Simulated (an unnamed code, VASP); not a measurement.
AsP in VASP and in the unnamed code

```
CELL_PARAMETERS angstrom
3.42372 0.00000 0.00000
-1.71186 2.96503 0.00000
0.00000 0.00000 28.00000
ATOMIC_POSITIONS crystal
P 0.33333 0.66667 0.52364
As 0.66667 0.33333 0.47636
```

The cell was built by a generator and needn't be a form met in nature.

Alike in both runs: functional PBE; dispersion D3(BJ); k mesh 9 × 9 × 1; occupations gaussian, width 0.02 eV; no spin polarisation.

The unnamed code relaxed the structure, and its values are those at the end. VASP's run is a single point on that final structure, the one shown.

|  | VASP | unnamed code |
| --- | --- | --- |
| version | VASP 6.6.1 | unnamed code |
| potentials or method | VASP PAW PBE potentials, release 64 (P, As) | scalar-relativistic, plane waves, PAW |
| plane-wave cutoff (eV) | 520 | 420 |
| valence electrons in the cell | 10 | 20 |

|  | VASP | unnamed code | unnamed code less VASP |
| --- | --- | --- | --- |
| gap on the k mesh at the Fermi level (eV) | 1.77 | 1.77 | -0.004 |
| least direct gap on the mesh (eV) | 2.35 | 2.35 | -0.003 |
| rms of the force components (eV/Å) | 0.017 | 0.000 | -0.0171 |

The two sets of potentials don't hold the same shells in valence.

Expect the measured gap to be larger: semilocal functionals such as PBE lack the derivative discontinuity.
